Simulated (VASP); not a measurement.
Input:

```
Mg2Sn
1.0
    0.00000     3.34672     3.34672
    3.34672     0.00000     3.34672
    3.34672     3.34672     0.00000
Mg Sn
2 1
Direct
  0.25000   0.25000   0.25000
  0.75000   0.75000   0.75000
  0.00000   0.00000   0.00000
```

Method: optB86b-vdW, VASP's PBE PAW potentials (set 64) (plane waves; VASP). Run with 520 eV cut-off, 8×8×8 Γ-centred mesh, first-order Methfessel-Paxton smearing of 0.10 eV, potentials Mg Sn_d.

### Question
Give the stress tensor in GPa (positive for a compressed cell).

### Answer

```
1.38  0.00  0.00
0.00  1.38  0.00
0.00  0.00  1.38
```
The pressure is its mean diagonal, 1.38 GPa.

The compound is Mg2Sn in the antifluorite structure. This cell is one point of a volume scan, at 0.97 of the reference volume.
